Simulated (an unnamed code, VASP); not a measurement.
## Sr3Si2 in VASP and in the unnamed code

INCAR

```
SYSTEM = Sr3Si2
  ALGO = Normal
  EDIFF = 1E-6
  EDIFFG = -0.04
  ENCUT = 600
  GGA = PE
  IBRION = 2
  ISIF = 3
  ISMEAR = 0
  LASPH = .True.
  LCHARG = .False.
  LREAL = .False.
  LWAVE = .False.
  NELM = 60
  NSW = 90
  PREC = Accurate
  SIGMA = 0.1
```

KPOINTS

```
k-points
0
Gamma
  3 3 4
  0 0 0
```

Contents of POSCAR:

```
Sr3Si2
1.0
    6.0552059011      0.0000000000      0.0000000000
   -3.0276029506      5.2439621355      0.0000000000
    0.0000000000      0.0000000000      4.2641378195
Sr Si
3 2
Direct
    0.5000000000      0.0000000000      0.5000000000
    0.0000000000      0.5000000000      0.5000000000
    0.5000000000      0.5000000000      0.5000000000
    0.6666666667      0.3333333333      0.1250000000
    0.3333333333      0.6666666667      0.1250000000
```

Input for the unnamed code:

```yaml
crystal:
  lattice:
    - [6.0552059011, 0.0, 0.0]
    - [-3.0276029506, 5.2439621355, 0.0]
    - [0.0, 0.0, 4.2641378195]
  atoms:
    - { symbol: Sr, position: [0.5, 0.0, 0.5] }
    - { symbol: Sr, position: [0.0, 0.5, 0.5] }
    - { symbol: Sr, position: [0.5, 0.5, 0.5] }
    - { symbol: Si, position: [0.6666666667, 0.3333333333, 0.125] }
    - { symbol: Si, position: [0.3333333333, 0.6666666667, 0.125] }
basis:
  ecutwfc: 420
kpoints:
  mp_grid: { grid: [3, 3, 4] }
hamiltonian:
  xc: pbe
scf:
  occupations: { method: gaussian, width: 0.1 }
  lower_state_search: "off"
output:
  forces: true
  stress: true
  eigenvalues: true
relax:
  adjacent_minimum: "off"
  f_tol: 0.04
  max_steps: 70
  cell: { stress_tol: 0.4 }
```

Alike in both runs: task relaxation of cell and atoms; functional PBE; k mesh 3 × 3 × 4; occupations gaussian, width 0.1 eV; no spin polarisation.

|  | VASP | unnamed code |
| --- | --- | --- |
| version | VASP 6.6.1 | unnamed code |
| potentials or method | VASP PAW PBE potentials, release 64 (Sr_sv, Si) | scalar-relativistic, plane waves, PAW |
| plane-wave cutoff (eV) | 600 | 420 |
| valence electrons in the cell | 38 | 38 |

```csv
,VASP,unnamed code,unnamed code less VASP
"gap on the k mesh at the Fermi level, each at its own relaxed structure (eV)",none,none,-
relaxed volume (Å³/atom),50.56,50.30,-0.263
relaxed cell length with the largest relative difference (Å),3.904,3.872,-0.0324
energy change over the relaxation (meV/atom),-2350,-2323,+27.4
```

A gap of «none» marks a metal or a gap that the smearing closes.

Caveats: the k mesh is coarse (spacing up to 0.40 Å⁻¹), so the values aren't converged; the volume moved by over 15 % (VASP).

Run times:

- unnamed code: 61 s of wall time on 1 thread of an Arm Neoverse V1, started by `dft run input.yaml --threads 1 --pin off --max-ram 2560MiB --backend cpu --events-out ev --progress --plain --runs-dir out`.

Each run was timed once on a host shared with other jobs, which can slow it. The unnamed code's time covers its whole relaxation, of 13 steps. The unnamed code was a development build.
